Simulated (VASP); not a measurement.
Here is the system:

```
LiF
1.0
   -0.04055     2.02774     2.02774
    1.98719     0.00000     1.98719
    2.02774     2.02774    -0.04055
Li F
1 1
Direct
  0.00000   0.00000   0.00000
  0.50000   0.50000   0.50000
```

All values below come from PBE GGA, VASP's PBE PAW potentials (set 64) (plane waves; VASP). Settings: 600 eV cut-off, 10×10×10 Γ-centred mesh, Gaussian smearing of 0.050 eV, potentials Li_sv F.

**Question.** Give the stress tensor in GPa (positive for a compressed cell).

**Answer.** 
```
-0.05   0.00   2.44
 0.00  -0.22   0.00
 2.44   0.00  -0.05
```
The pressure is its mean diagonal, -0.11 GPa.

The compound is LiF in the rock salt structure. This cell was strained or had an atom moved on purpose.
